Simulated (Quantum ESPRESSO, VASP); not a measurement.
An input for Quantum ESPRESSO (PBEsol, spin-orbit coupling, PseudoDojo fully relativistic norm-conserving (PBESOL) pseudopotentials):

```
&CONTROL
 calculation = 'scf'
 outdir = './tmp'
 pseudo_dir = './'
 verbosity = 'high'
 tprnfor = .true.
 tstress = .true.
/
&SYSTEM
 ibrav = 0
 nat = 6
 ntyp = 3
 ecutwfc = 85
 occupations = 'fixed'
 nbnd = 28
 noncolin = .true.
 lspinorb = .true.
/
&ELECTRONS
 conv_thr = 1.0d-10
 mixing_beta = 0.3
/
ATOMIC_SPECIES
H      1.0080  H.upf
Br    79.9040  Br.upf
N     14.0070  N.upf
ATOMIC_POSITIONS {crystal}
H     0.1492100000    0.1492100000    0.8507900000
H     0.1492100000    0.8507900000    0.1492100000
H     0.8507900000    0.8507900000    0.8507900000
H     0.8507900000    0.1492100000    0.1492100000
Br    0.5000000000    0.5000000000    0.5000000000
N     0.0000000000    0.0000000000    0.0000000000
K_POINTS {automatic}
4 4 4  0 0 0
CELL_PARAMETERS {angstrom}
   4.0001000000     0.0000000000     0.0000000000
   0.0000000000     4.0001000000     0.0000000000
   0.0000000000     0.0000000000     4.0001000000
```

### Question
Write the VASP files for the same calculation.

### Answer
One set of files that does it:

### KPOINTS
```
Automatic mesh
0
Gamma
4 4 4
0 0 0
```

### POSCAR
```
H4BrN
1
    4.0001000000     0.0000000000     0.0000000000
    0.0000000000     4.0001000000     0.0000000000
    0.0000000000     0.0000000000     4.0001000000
H Br N
4 1 1
Direct
  0.1492100000   0.1492100000   0.8507900000
  0.1492100000   0.8507900000   0.1492100000
  0.8507900000   0.8507900000   0.8507900000
  0.8507900000   0.1492100000   0.1492100000
  0.5000000000   0.5000000000   0.5000000000
  0.0000000000   0.0000000000   0.0000000000
```

**INCAR**
```
GGA_COMPAT = F
SYSTEM = H4BrN
LNONCOLLINEAR = T
LORBIT = 11   ! lm-projected
SIGMA = 0.01   ! width (eV)
LWAVE = F
EDIFF = 1E-6   ! SCF stop (eV)
LCHARG = F
GGA = PS   ! PBEsol
LREAL = F   ! projection in real space or not
LASPH = T   ! aspherical one-centre terms
ALGO = Normal   ! blocked Davidson
LSORBIT = T
ENCUT = 400   ! plane-wave cut-off (eV)
PREC = Accurate
MAGMOM = 18*0.0
ISIF = 2   ! forces and stress, cell fixed
ISMEAR = 0   ! Gaussian
NELM = 100
LMAXMIX = 4   ! l cut-off of mixed one-centre charges
```

POTCAR, in this order: H Br N (PBE.64 set). Program: vasp_ncl.

Both are inputs of real runs that ended normally. What can't carry over is the choice of potentials or basis and its cut-off, and each code's defaults.

Fixed occupations appear in VASP as a very narrow Gaussian smearing.

The structure comes from a computed database's H4BrN entry (P-43m); how it stands against other phases isn't given here. The cell was not relaxed at this level, and it may have been scaled.
